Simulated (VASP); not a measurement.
A convergence study with VASP on Y (hcp): a few settings are varied, all else stays as given below, so the limit is that of these other settings.

```yaml
crystal:
  lattice:
    - [1.82500, -3.16099, 0.00000]
    - [1.82500, 3.16099, 0.00000]
    - [0.00000, 0.00000, 5.73000]
  atoms:
    - { symbol: Y, position: [0.33333, 0.66667, 0.25000] }
    - { symbol: Y, position: [0.66667, 0.33333, 0.75000] }
```

The numbers are results of PBE GGA, VASP's PBE PAW potentials (set 64) (plane waves; VASP), not measurements. The last row used: 550 eV cut-off, 19×19×10 Γ-centred mesh, second-order Methfessel-Paxton smearing of 0.40 eV, potentials Y_sv.

| setting | E (eV/atom) | pressure (GPa) | irreducible k-points |
|---|---|---|---|
| ISMEAR = -1, SIGMA = 0.01, 6×6×3 mesh | ___ | -0.78 | 14 |
| ISMEAR = -1, SIGMA = 0.1, 6×6×3 mesh | -6.4379 | -0.47 | 14 |
| ISMEAR = 0, SIGMA = 0.01, 6×6×3 mesh | -6.4409 | -0.81 | 14 |
| ISMEAR = 0, SIGMA = 0.1, 6×6×3 mesh | -6.4410 | -0.69 | 14 |
| ISMEAR = 1, SIGMA = 0.01, 6×6×3 mesh | -6.4409 | -0.81 | 14 |
| ISMEAR = 1, SIGMA = 0.2, 6×6×3 mesh | -6.4396 | -0.72 | 14 |
| ISMEAR = 2, SIGMA = 0.05, 6×6×3 mesh | -6.4407 | -0.78 | 14 |
| ISMEAR = 2, SIGMA = 0.2, 6×6×3 mesh | -6.4407 | -0.76 | 14 |
| ISMEAR = -1, SIGMA = 0.01, 13×13×7 mesh | -6.4301 | -0.33 | 84 |
| ISMEAR = -1, SIGMA = 0.2, 13×13×7 mesh | -6.4430 | 0.05 | 84 |
| ISMEAR = 0, SIGMA = 0.01, 13×13×7 mesh | -6.4300 | -0.35 | 84 |
| ISMEAR = 0, SIGMA = 0.2, 13×13×7 mesh | -6.4321 | -0.28 | 84 |
| ISMEAR = 1, SIGMA = 0.01, 13×13×7 mesh | -6.4300 | -0.36 | 84 |
| ISMEAR = 1, SIGMA = 0.4, 13×13×7 mesh | -6.4323 | -0.33 | 84 |
| ISMEAR = 2, SIGMA = 0.05, 13×13×7 mesh | -6.4300 | -0.34 | 84 |
| ISMEAR = 2, SIGMA = 0.4, 13×13×7 mesh | -6.4313 | -0.34 | 84 |
| ISMEAR = -1, SIGMA = 0.05, 19×19×10 mesh | -6.4322 | -0.32 | 240 |
| ISMEAR = -1, SIGMA = 0.2, 19×19×10 mesh | -6.4430 | 0.05 | 240 |
| ISMEAR = 0, SIGMA = 0.05, 19×19×10 mesh | -6.4322 | -0.36 | 240 |
| ISMEAR = 0, SIGMA = 0.2, 19×19×10 mesh | -6.4324 | -0.28 | 240 |
| ISMEAR = 1, SIGMA = 0.05, 19×19×10 mesh | -6.4322 | -0.36 | 240 |
| ISMEAR = 1, SIGMA = 0.4, 19×19×10 mesh | -6.4323 | -0.33 | 240 |
| ISMEAR = 2, SIGMA = 0.1, 19×19×10 mesh | -6.4322 | -0.36 | 240 |
| ISMEAR = 2, SIGMA = 0.4, 19×19×10 mesh | -6.4315 | -0.34 | 240 |

Problem. Some entries are withheld; supply them.

Solution. 
- ISMEAR = -1, SIGMA = 0.01, 6×6×3 mesh, E (eV/atom): -6.4408

Left out are rungs that failed or repeat a setting and relaxations that didn't move; long series are thinned to 24 rows.

The compound is Y in the hcp structure. The cell was not relaxed at this level.
